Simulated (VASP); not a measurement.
An input for Quantum ESPRESSO's pw.x (written as the equivalent of a VASP run, and not itself run):

```
&CONTROL
  calculation = 'scf'
  pseudo_dir = './pseudo'
  outdir = './out'
  tprnfor = .true.
  tstress = .true.
/
&SYSTEM
  ibrav = 0
  nat = 2
  ntyp = 1
  ecutwfc = 72
  occupations = 'smearing'
  smearing = 'methfessel-paxton'
  degauss = 0.00735
  input_dft = 'pbesol'
/
&ELECTRONS
  conv_thr = 7.3e-09
  electron_maxstep = 100
/
ATOMIC_SPECIES
  Sn 118.710 Sn.upf
CELL_PARAMETERS angstrom
     0.0000000    3.3004335    3.3004335
     3.3004335    0.0000000    3.3004335
     3.3004335    3.3004335    0.0000000
ATOMIC_POSITIONS crystal
  Sn   0.0000000  0.0000000  0.0000000
  Sn   0.2500000  0.2500000  0.2500000
K_POINTS automatic
  10 10 10 0 0 0
```

Q: Write the VASP files for the same calculation (PBEsol).

A: One answer among several that fit: 
POSCAR:
```
Sn
1
    0.0000000000     3.3004335045     3.3004335045
    3.3004335045     0.0000000000     3.3004335045
    3.3004335045     3.3004335045     0.0000000000
Sn
2
Direct
  0.0000000000   0.0000000000   0.0000000000
  0.2500000000   0.2500000000   0.2500000000
```

KPOINTS:
```
Automatic mesh
0
gamma
10 10 10
0 0 0
```

**INCAR**
```
! general
SYSTEM  = Sn
PREC    = Accurate
ENCUT   = 520   ! plane-wave cut-off (eV)
LREAL   = .FALSE.   ! projection in real space or not
LASPH   = .TRUE.

! electronic loop
EDIFF   = 1E-7   ! SCF stop (eV)
NELM    = 100
ALGO    = Normal   ! blocked Davidson
LMAXMIX = 4   ! l cut-off of mixed one-centre charges

! smearing
ISMEAR  = 1
SIGMA   = 0.1

! functional
GGA     = PS

! ions
ISIF    = 2

! output
LWAVE   = .FALSE.
LCHARG  = .FALSE.
```

POTCAR, in this order: Sn_d (PBE.64 set). Program: vasp_std.

The two are equivalent in intent, not identical: the potentials are each code's own (VASP's PAW set, PseudoDojo norm-conserving files in pw.x), so ENCUT and ecutwfc are chosen apart and not converted; conv_thr bounds pw.x's estimated SCF error, while EDIFF bounds the energy change between steps.

The compound is Sn in the diamond structure, grey tin, stable below 13 °C. This cell is one point of a volume scan, at 1.03 of the reference volume.
